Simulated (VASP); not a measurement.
# TaNbO6 (Fm-3m) in VASP: notebook, part 2 of 2

VASP 6.6.1. The steps go on from the part before.

**3. Relaxation of volume and atoms at fixed shape, PBEsol**

This run uses another cell than the first one, of 16.54 Å³/atom.

Contents of INCAR:

```
SYSTEM = TaNbO6
ALGO = Normal ; EDIFF = 1E-7
EDIFFG = -0.02 ; ENCUT = 600
GGA = PS ; IBRION = 2
ISIF = 8 ; ISMEAR = -1
LASPH = .True. ; LCHARG = .False.
LREAL = .False. ; LWAVE = .False.
NELM = 80 ; NSW = 80
PREC = Accurate ; SIGMA = 0.05
```

Contents of KPOINTS:

```
k-points
0
Gamma
  5 5 5
  0 0 0
```

Contents of POSCAR:

```
TaNbO6
1.0
    5.7196850000      0.0000000000      0.0000000000
    2.8598425000      4.9533925116      0.0000000000
    2.8598425000      1.6511308372      4.6701032465
Ta Nb O
1 1 6
Direct
    0.5000000000      0.5000000000      0.5000000000
    0.0000000000      0.0000000000      0.0000000000
    0.7490280000      0.2509720000      0.2509720000
    0.2509720000      0.7490280000      0.7490280000
    0.2509720000      0.7490280000      0.2509720000
    0.7490280000      0.2509720000      0.7490280000
    0.2509720000      0.2509720000      0.7490280000
    0.7490280000      0.7490280000      0.2509720000
```

Potentials or basis: VASP PAW PBE potentials, release 64 (Ta_pv, Nb_sv, O).

Run with:

```console
> cat potpaw_PBE.64/Ta_pv/POTCAR potpaw_PBE.64/Nb_sv/POTCAR potpaw_PBE.64/O/POTCAR > POTCAR
> mpirun -np 1 vasp_std > vasp.out
```

OUTCAR:

```text
SYSTEM = TaNbO6
   EDIFF = 1E-7
   EDIFFG = -0.02
   ENCUT = 600
   GGA = PS
   IBRION = 2
   ISIF = 8
   ISMEAR = -1
   LASPH = .True.
   LREAL = .False.
   NELM = 80
   NSW = 80
   PREC = Accurate

 ion  position               nearest neighbor table
   1  0.500  0.500  0.500-   3 2.01   4 2.01   5 2.01   6 2.01   7 2.01   8 2.01
   2  0.000  0.000  0.000-   3 2.03   4 2.03   7 2.03   8 2.03   5 2.03   6 2.03
   3  0.749  0.251  0.251-   1 2.01   2 2.03
   4  0.251  0.749  0.749-   1 2.01   2 2.03
   5  0.251  0.749  0.251-   1 2.01   2 2.03
   6  0.749  0.251  0.749-   1 2.01   2 2.03
   7  0.251  0.251  0.749-   1 2.01   2 2.03
   8  0.749  0.749  0.251-   1 2.01   2 2.03

  LATTYP: Found a face centered cubic cell.
 ALAT       =     8.0888560994

  Lattice vectors:

 A1 = (   5.7196850000,   0.0000000000,   0.0000000000)
[... 218 lines left out ...]

 E-fermi :   0.8981     XC(G=0): -10.0267

 val. band max:        0.8799865080   @ k =   0.4000   0.0000   0.0000
 cond. band min:       0.9597395417   @ k =   0.2000   0.2000  -0.0000
 fundamental gap:      0.0797530337
 Fermi energy:         0.8981354530

 k-point     1 :       0.0000    0.0000    0.0000
  band No.  band energies     occupation
      1     -52.5070      2.00000
      2     -32.0969      2.00000
      3     -32.0969      2.00000
      4     -32.0969      2.00000
      5     -29.0453      2.00000
      6     -29.0453      2.00000
[... 672 lines left out ...]
--------------------------------------- Ionic step        9  -------------------------------------------

 number of electron      60.0000009 magnetization

 Free energy of the ion-electron system (eV)
  ---------------------------------------------------
  ext. energy  EPLUGINS =         0.00000000
  ---------------------------------------------------
  free energy    TOTEN  =       -72.12296387 eV

  energy without entropy =      -72.07792005  energy(sigma->0) =      -72.10044196

 E-fermi :  -0.0634     XC(G=0):  -9.3919

 val. band max:       -0.0725341499   @ k =   0.4000   0.0000   0.0000
 cond. band min:      -0.0149295443   @ k =   0.2000   0.2000  -0.0000
 fundamental gap:      0.0576046056
 Fermi energy:        -0.0634145324

 k-point     1 :       0.0000    0.0000    0.0000
  band No.  band energies     occupation
      1     -54.2135      2.00000
      2     -33.5985      2.00000
      3     -33.5985      2.00000
      4     -33.5985      2.00000
      5     -30.4540      2.00000
      6     -30.4540      2.00000
[... 414 lines left out ...]
  FREE ENERGIE OF THE ION-ELECTRON SYSTEM (eV)
  ---------------------------------------------------
  free  energy   TOTEN  =       -72.1229638661 eV

  energy  without entropy=      -72.0779200454  energy(sigma->0) =      -72.10044196

 reached required accuracy - stopping structural energy minimisation
```

OSZICAR:

```text
N       E                     dE             d eps       ncg     rms          rms(c)
DAV:   1     0.614807942724E+03    0.61481E+03   -0.35451E+04   720   0.179E+03
DAV:   2    -0.322256788694E+02   -0.64703E+03   -0.63654E+03   972   0.511E+02
DAV:   3    -0.808519309878E+02   -0.48626E+02   -0.48080E+02   912   0.138E+02
[... 107 lines left out ...]
DAV:   5    -0.721229556038E+02   -0.55097E-05   -0.86726E-06  1036   0.173E-02    0.153E-02
DAV:   6    -0.721229632702E+02   -0.76664E-05   -0.10119E-05  1264   0.160E-02    0.200E-03
DAV:   7    -0.721229636076E+02   -0.33743E-06   -0.59652E-07   904   0.483E-03    0.118E-03
DAV:   8    -0.721229637898E+02   -0.18216E-06   -0.60497E-08   408   0.166E-03    0.393E-04
DAV:   9    -0.721229638661E+02   -0.76261E-07   -0.28949E-08   360   0.138E-03
   9 F= -.72122964E+02 E0= -.72100442E+02  d E =-.204450E-03
```

CONTCAR:

```text
TaNbO6
   1.00000000000000
     5.5439769503642147    0.0000000000000000    0.0000000000000000
     2.7719884751821073    4.8012248769673684    0.0000000000000000
     2.7719884751821073    1.6004082923224563    4.5266382247303980
  Ta              Nb              O
     1     1     6
Direct
     0.5000000000000000    0.5000000000000000    0.5000000000000000
     0.0000000000000000    0.0000000000000000    0.0000000000000000
     0.7504096820542282    0.2495903179457719    0.2495903179457719
     0.2495903179457719    0.7504096820542282    0.7504096820542282
     0.2495903179457719    0.7504096820542282    0.2495903179457719
     0.7504096820542282    0.2495903179457719    0.7504096820542282
     0.2495903179457719    0.2495903179457719    0.7504096820542282
     0.7504096820542282    0.7504096820542282    0.2495903179457719

  0.00000000E+00  0.00000000E+00  0.00000000E+00
  0.00000000E+00  0.00000000E+00  0.00000000E+00
  0.00000000E+00  0.00000000E+00  0.00000000E+00
  0.00000000E+00  0.00000000E+00  0.00000000E+00
  0.00000000E+00  0.00000000E+00  0.00000000E+00
  0.00000000E+00  0.00000000E+00  0.00000000E+00
  0.00000000E+00  0.00000000E+00  0.00000000E+00
  0.00000000E+00  0.00000000E+00  0.00000000E+00
```

Run time: 4.6 min. Hardware: 1 thread of Intel Xeon 6975P-C (Granite Rapids), shared host; peak memory 0.38 GiB.

What came out:

| Item | Value |
| --- | --- |
| Free energy | -72.1230 eV |
| Relaxed volume | 15.06 Å³/atom |
| Relaxed cell | a = 5.544 Å, b = 5.544 Å, c = 5.544 Å, α = 60.00°, β = 60.00°, γ = 60.00° |
| Space group after relaxing (to 0.1 Å) | Fm-3m (No. 225) |
| Energy gained by relaxing | 75.0 meV/atom |
| Ionic steps | 9 |
| Pressure after relaxing | 0.0 GPa |
| Band gap on the k mesh | zero (bands 30 and 31 overlap by 0.47 eV) |

The path:
| step | energy change (eV) | largest force (eV/Å) | pressure (GPa) | volume (Å³) |
| --- | --- | --- | --- | --- |
| 1 | 0.0000 | 0.3287 | -14.60 | 132.31 |
| 2 | 0.8361 | 0.1567 | 34.53 | 105.49 |
| 3 | -0.5953 | 0.2705 | -0.50 | 120.84 |
| 4 | -0.5961 | 0.2656 | 0.04 | 120.50 |
| 5 | -0.5960 | 0.2623 | 0.41 | 120.27 |
| 6 | -0.5931 | 0.3485 | 0.26 | 120.31 |
| 7 | -0.5999 | 0.0017 | 0.33 | 120.29 |
| 8 | -0.5999 | 0.0018 | -0.35 | 120.71 |
| 9 | -0.6001 | 0.0001 | 0.00 | 120.49 |

Final structure:
```yaml
crystal:
  lattice:
    - [5.54398, 0.00000, 0.00000]
    - [2.77199, 4.80122, 0.00000]
    - [2.77199, 1.60041, 4.52664]
  atoms:
    - { symbol: Ta, position: [0.50000, 0.50000, 0.50000] }
    - { symbol: Nb, position: [0.00000, 0.00000, 0.00000] }
    - { symbol: O, position: [0.75041, 0.24959, 0.24959] }
    - { symbol: O, position: [0.24959, 0.75041, 0.75041] }
    - { symbol: O, position: [0.24959, 0.75041, 0.24959] }
    - { symbol: O, position: [0.75041, 0.24959, 0.75041] }
    - { symbol: O, position: [0.24959, 0.24959, 0.75041] }
    - { symbol: O, position: [0.75041, 0.75041, 0.24959] }
```

Caveat: the PAW data sets were made with another functional, which shifts forces and pressure a little; spin-orbit coupling is left out, which moves the levels of the heavy elements.

The gap in the log of VASP goes by the Fermi energy; the results here count the filled bands.